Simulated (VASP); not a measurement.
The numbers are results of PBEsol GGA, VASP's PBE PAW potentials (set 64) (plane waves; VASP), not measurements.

VASP ran on this input.

INCAR:
```
SYSTEM  =  Ba
PREC  =  Accurate; ENCUT  =  400; LREAL  =  F
LASPH  =  T; ICHARG  =  11
EDIFF  =  1E-7; NELM  =  100; ALGO  =  Normal
LMAXMIX  =  4
ISMEAR  =  0; SIGMA  =  0.05
GGA  =  PS
LWAVE  =  F; LCHARG  =  F; LORBIT  =  11
```

### KPOINTS
```
k-points along high-symmetry lines
15
Line-mode
Reciprocal
  0.000000   0.000000   0.000000 ! GAMMA
  0.500000  -0.500000   0.500000 ! H

  0.500000  -0.500000   0.500000 ! H
  0.000000  -0.000000   0.500000 ! N

  0.000000  -0.000000   0.500000 ! N
  0.000000   0.000000   0.000000 ! GAMMA

  0.000000   0.000000   0.000000 ! GAMMA
  0.250000   0.250000   0.250000 ! P

  0.250000   0.250000   0.250000 ! P
  0.500000  -0.500000   0.500000 ! H

  0.250000   0.250000   0.250000 ! P
  0.000000  -0.000000   0.500000 ! N
```

POSCAR:
```
Ba
1
   -2.4474838056     2.4474838056     2.4474838056
    2.4474838056    -2.4474838056     2.4474838056
    2.4474838056     2.4474838056    -2.4474838056
Ba
1
Direct
  0.0000000000   0.0000000000   0.0000000000
```

POTCAR, in this order: Ba_sv (PBE.64 set). Program: vasp_std. Read from the step before: CHGCAR.

Output

### OSZICAR
```
       N       E                     dE             d eps       ncg     rms          rms(c)
DAV:   1     0.486842391506E+02    0.48684E+02   -0.38449E+03  1628   0.746E+02
DAV:   2    -0.925598104219E+00   -0.49610E+02   -0.48591E+02  1935   0.141E+02
DAV:   3    -0.257120402038E+01   -0.16456E+01   -0.16407E+01  2066   0.294E+01
DAV:   4    -0.260645891956E+01   -0.35255E-01   -0.35241E-01  2460   0.370E+00
DAV:   5    -0.260672822094E+01   -0.26930E-03   -0.26928E-03  2274   0.234E-01
DAV:   6    -0.260672914469E+01   -0.92375E-06   -0.92385E-06  2397   0.115E-02
DAV:   7    -0.260672914679E+01   -0.20995E-08   -0.21060E-08  2341   0.554E-04
   1 F= -.26067291E+01 E0= -.26062465E+01  d E =-.965285E-03
```

### OUTCAR
```
 val. band max:        1.7987382333   @ k =   0.1607   0.1607   0.3393

 cond. band min:       1.8406721806   @ k =   0.3214   0.0357   0.3214



 k-point     1 :       0.0000    0.0000    0.0000
  band No.  band energies     occupation
      1     -26.9640      2.00000
      2     -11.8485      2.00000
      3     -11.8485      2.00000
      4     -11.8485      2.00000
      5      -1.0263      2.00000
      6       3.6651      0.00000
      7       3.6651      0.00000
      8       3.6651      0.00000
      9       5.2026      0.00000

 k-point     2 :       0.0357   -0.0357    0.0357
  band No.  band energies     occupation
      1     -26.9625      2.00000
      2     -11.8598      2.00000
      3     -11.8533      2.00000
      4     -11.8533      2.00000
      5      -0.9733      2.00000
      6       3.6480      0.00000
      7       3.6480      0.00000
      8       3.6910      0.00000
      9       5.0953      0.00000

 k-point     3 :       0.0714   -0.0714    0.0714
  band No.  band energies     occupation
      1     -26.9581      2.00000
      2     -11.8920      2.00000
      3     -11.8676      2.00000
      4     -11.8676      2.00000
      5      -0.8175      2.00000
      6       3.6051      0.00000
      7       3.6051      0.00000
      8       3.7682      0.00000
      9       4.7351      0.00000

 k-point     4 :       0.1071   -0.1071    0.1071
  band No.  band energies     occupation
      1     -26.9512      2.00000
      2     -11.9406      2.00000
      3     -11.8908      2.00000
      4     -11.8908      2.00000
      5      -0.5688      2.00000
      6       3.5577      0.00000
      7       3.5577      0.00000
      8       3.8960      0.00000
      9       4.2945      0.00000

 k-point     5 :       0.1429   -0.1429    0.1429
  band No.  band energies     occupation
      1     -26.9422      2.00000
      2     -11.9989      2.00000
      3     -11.9217      2.00000
      4     -11.9217      2.00000
...
```

The density is held fixed in this step, so its total energy and stress have no physical meaning. Unless said otherwise, spin-orbit coupling is left out, though it shifts the bands of the heavy elements here.

The crystal is Ba in the bcc structure, a metal: band 6 is empty at and around Γ but filled on other parts of the path, such as near H. The "val. band max" and "cond. band min" above are only the sampled levels next to the Fermi level, not the edges of a gap. It was relaxed first, which changed the volume by -7 %.
